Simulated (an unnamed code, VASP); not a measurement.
One calculation of InAgF2, two programs

Contents of INCAR:

```
PREC     = Accurate       # precision mode
ENCUT    = 600            # plane-wave cutoff, eV
EDIFF    = 1E-6           # SCF threshold, eV
ISMEAR   = 0              # smearing method
SIGMA    = 0.01           # smearing width, eV
LREAL    = False          # projectors in reciprocal space
LASPH    = True           # aspherical terms in the spheres
NELM     = 100            # most SCF steps
ALGO     = Normal         # electronic algorithm
ISIF     = 3              # what is computed and relaxed
LWAVE    = False          # write WAVECAR
LCHARG   = False          # write CHGCAR
GGA      = PE             # functional
IBRION   = 2              # ionic algorithm
NSW      = 100            # ionic steps
EDIFFG   = -0.01          # ionic threshold
```

File KPOINTS:

```
Automatic mesh
0
Gamma
  12 12 6
```

The input POSCAR:

```
InAgF2
1.0
    3.7461952147      0.0000000000      0.0000000000
   -1.8730976074      3.2443002235      0.0000000000
    0.0000000000      0.0000000000      6.0741650218
In Ag F
1 1 2
Direct
    0.0000000000      0.0000000000      0.0000000000
    0.0000000000      0.0000000000      0.5000000000
    0.3333333333      0.6666666667      0.7204429568
    0.6666666667      0.3333333333      0.2795570432
```

Input for the unnamed code:

```yaml
crystal:
  lattice:
    - [3.7461952147, 0.0, 0.0]
    - [-1.8730976074, 3.2443002235, 0.0]
    - [0.0, 0.0, 6.0741650218]
  atoms:
    - { symbol: In, position: [0.0, 0.0, 0.0] }
    - { symbol: Ag, position: [0.0, 0.0, 0.5] }
    - { symbol: F, position: [0.3333333333, 0.6666666667, 0.7204429568] }
    - { symbol: F, position: [0.6666666667, 0.3333333333, 0.2795570432] }
basis:
  ecutwfc: 420
kpoints:
  mp_grid: { grid: [12, 12, 6] }
hamiltonian:
  xc: pbe
scf:
  occupations: { method: gaussian, width: 0.01 }
output:
  forces: true
  stress: true
  eigenvalues: true
  write_density: true
  write_potential: true
  elf: true
  volumetric_format: npy
relax:
  adjacent_minimum: "off"
  f_tol: 0.01
  max_steps: 80
  cell: { stress_tol: 0.05 }
```

Alike in both runs: task relaxation of cell and atoms; functional PBE; k mesh 12 × 12 × 6; occupations gaussian, width 0.01 eV; no spin polarisation.

|  | VASP | unnamed code |
| --- | --- | --- |
| version | VASP 6.6.1 | unnamed code |
| potentials or method | VASP PAW PBE potentials, release 64 (In_d, Ag, F) | scalar-relativistic, plane waves, PAW |
| plane-wave cutoff (eV) | 600 | 420 |
| valence electrons in the cell | 38 | 46 |

|  | VASP | unnamed code | unnamed code less VASP |
| --- | --- | --- | --- |
| gap on the k mesh at the Fermi level, each at its own relaxed structure (eV) | 0.21 | 0.23 | +0.024 |
| relaxed volume (Å³/atom) | 18.41 | 18.52 | +0.104 |
| relaxed cell length with the largest relative difference (Å) | 6.005 | 6.024 | +0.0190 |

The two sets of potentials don't hold the same shells in valence.

Caveats: spin-orbit coupling is left out, which moves the levels of the heavy elements.

Run times:

- unnamed code: 49 s of wall time on 1 thread of an Arm Neoverse V2, started by `dft run input.yaml --threads 1 --pin off --max-ram 2048MiB --backend cpu --events-out ev --progress --plain --runs-dir out`.

Each time is that of a single run on a shared host, so it is rough. The unnamed code's time covers its whole relaxation, of 5 steps. The unnamed code was a development build.
